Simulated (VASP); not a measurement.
These are AM05 GGA, VASP's PBE PAW potentials (set 64) (plane waves; VASP) values and carry that method's errors.

A VASP calculation is set up with these files.

INCAR:
```
SYSTEM = Cs
PREC = Accurate
ENCUT = 520
EDIFF = 1E-7
NELM = 100
ALGO = Normal
LREAL = .FALSE.
LASPH = .TRUE.
ISMEAR = 0
SIGMA = 0.05
GGA = AM
LMAXMIX = 4
LWAVE = .FALSE.
LCHARG = .FALSE.
LORBIT = 11
ICHARG = 11
```

### KPOINTS
```
k-points along high-symmetry lines
15
Line-mode
Reciprocal
  0.000000   0.000000   0.000000 ! GAMMA
  0.500000  -0.500000   0.500000 ! H

  0.500000  -0.500000   0.500000 ! H
 -0.000000   0.000000   0.500000 ! N

 -0.000000   0.000000   0.500000 ! N
  0.000000   0.000000   0.000000 ! GAMMA

  0.000000   0.000000   0.000000 ! GAMMA
  0.250000   0.250000   0.250000 ! P

  0.250000   0.250000   0.250000 ! P
  0.500000  -0.500000   0.500000 ! H

  0.250000   0.250000   0.250000 ! P
 -0.000000   0.000000   0.500000 ! N
```

**POSCAR**
```
Cs
1
   -3.0897037670     3.0897037670     3.0897037670
    3.0897037670    -3.0897037670     3.0897037670
    3.0897037670     3.0897037670    -3.0897037670
Cs
1
Direct
  0.0000000000   0.0000000000   0.0000000000
```

POTCAR, in this order: Cs_sv (PBE.64 set). Program: vasp_std. Read from the step before: CHGCAR.

What VASP printed:

**OUTCAR**
```
 ion  position               nearest neighbor table
   1  0.000  0.000  0.000-
  LATTYP: Found a body centered cubic cell.
 ALAT       =     6.1794075340
 Subroutine PRICEL returns:
 Original cell was already a primitive cell.
 Subroutine GETGRP returns: Found 48 space group operations
The static configuration has the point symmetry O_h .
The dynamic configuration has the point symmetry O_h .
 Subroutine INISYM returns: Found 48 space group operations
   k-points           NKPTS =     90   k-points in BZ     NKDIM =     90   number of bands    NBANDS=      8
   number of dos      NEDOS =    301   number of ions     NIONS =      1
   total plane-waves  NPLWV =  64000
   dimension x,y,z NGX =    40 NGY =   40 NGZ =   40
   dimension x,y,z NGXF=    80 NGYF=   80 NGZF=   80
   ions per type =               1
   PREC   = accura    normal or accurate (medium, high low for compatibility)
   ISTART =      0    job   : 0-new  1-cont  2-samecut
   ICHARG =     11    charge: 1-file 2-atom 10-const
   ISPIN  =      1    spin polarized calculation?
   LNONCOLLINEAR =      F non collinear calculations
   LSORBIT =      F    spin-orbit coupling
   INIWAV =      1    electr: 0-lowe 1-rand  2-diag
   ENCUT  =  520.0 eV  38.22 Ry    6.18 a.u.   9.95  9.95  9.95*2*pi/ulx,y,z
   NELM   =    100;   NELMIN=  2; NELMDL= -5     # of ELM steps
   EDIFF  = 0.1E-06   stopping-criterion for ELM
   LREAL  =      F    real-space projection
   NLSPLINE    = F    spline interpolate recip. space projectors
   LMAXMIX     =    4 max onsite mixed and CHGCAR
   VOSKOWN=      0    Vosko Wilk Nusair interpolation
   EDIFFG = 0.1E-05   stopping-criterion for IOM
   NSW    =      0    number of steps for IOM
   NBLOCK =      1;   KBLOCK =      1    inner block; outer block
   IBRION =     -1    ionic relax: 0-MD 1-quasi-New 2-CG
   NFREE  =      0    steps in history (QN), initial steepest desc. (CG)
   ISIF   =      2    stress and relaxation
   ISYM   =      2    0-nonsym 1-usesym 2-fastsym
   TEIN   =    0.0    initial temperature
   TEBEG  =    0.0;   TEEND  =   0.0 temperature during run
   SMASS  =  -3.00    Nose mass-parameter (am)
...
```

OSZICAR:
```
       N       E                     dE             d eps       ncg     rms          rms(c)
DAV:   1     0.552571966780E+02    0.55257E+02   -0.29691E+03  1440   0.774E+02
DAV:   2     0.369034262079E+01   -0.51567E+02   -0.50744E+02  1944   0.123E+02
DAV:   3    -0.925110957220E+00   -0.46155E+01   -0.46147E+01  1456   0.454E+01
DAV:   4    -0.983383890086E+00   -0.58273E-01   -0.58272E-01  2552   0.615E+00
DAV:   5    -0.983461808648E+00   -0.77919E-04   -0.77912E-04  2040   0.140E-01
DAV:   6    -0.983461878784E+00   -0.70136E-07   -0.70065E-07  2512   0.361E-03
   1 F= -.98346188E+00 E0= -.98309820E+00  d E =-.727348E-03
```

File OUTCAR:
```
 val. band max:        0.5812934931   @ k =   0.1071  -0.1071   0.5000

 cond. band min:       0.6397472658   @ k =   0.0893   0.0893   0.4107



 k-point     1 :       0.0000    0.0000    0.0000
  band No.  band energies     occupation
      1     -23.5233      2.00000
      2     -10.2356      2.00000
      3     -10.2356      2.00000
      4     -10.2356      2.00000
      5      -1.2518      2.00000
      6       2.9205      0.00000
      7       2.9205      0.00000
      8       2.9206      0.00000

 k-point     2 :       0.0357   -0.0357    0.0357
  band No.  band energies     occupation
      1     -23.5231      2.00000
      2     -10.2377      2.00000
      3     -10.2366      2.00000
      4     -10.2366      2.00000
      5      -1.2242      2.00000
      6       2.8991      0.00000
      7       2.9017      0.00000
      8       2.9362      0.00000

 k-point     3 :       0.0714   -0.0714    0.0714
  band No.  band energies     occupation
      1     -23.5227      2.00000
      2     -10.2439      2.00000
      3     -10.2397      2.00000
      4     -10.2397      2.00000
      5      -1.1423      2.00000
      6       2.8433      0.00000
      7       2.8433      0.00000
      8       2.9831      0.00000

 k-point     4 :       0.1071   -0.1071    0.1071
  band No.  band energies     occupation
      1     -23.5221      2.00000
      2     -10.2534      2.00000
      3     -10.2447      2.00000
      4     -10.2447      2.00000
      5      -1.0083      2.00000
      6       2.7716      0.00000
      7       2.7717      0.00000
      8       3.0614      0.00000

 k-point     5 :       0.1429   -0.1429    0.1429
  band No.  band energies     occupation
      1     -23.5212      2.00000
      2     -10.2650      2.00000
      3     -10.2515      2.00000
      4     -10.2515      2.00000
      5      -0.8262      2.00000
      6       2.7035      0.00000
      7       2.7036      0.00000
      8       2.7991      0.00000
...
```

The density is held fixed in this step, so its total energy and stress have no physical meaning. Unless said otherwise, spin-orbit coupling is left out, though it shifts the bands of the heavy elements here.

Cs is a metal here: the "val. band max" and "cond. band min" are only the highest filled and lowest empty levels at the sampled k-points, and the space between them is no band gap. The crystal is Cs in the bcc structure. It was relaxed first.
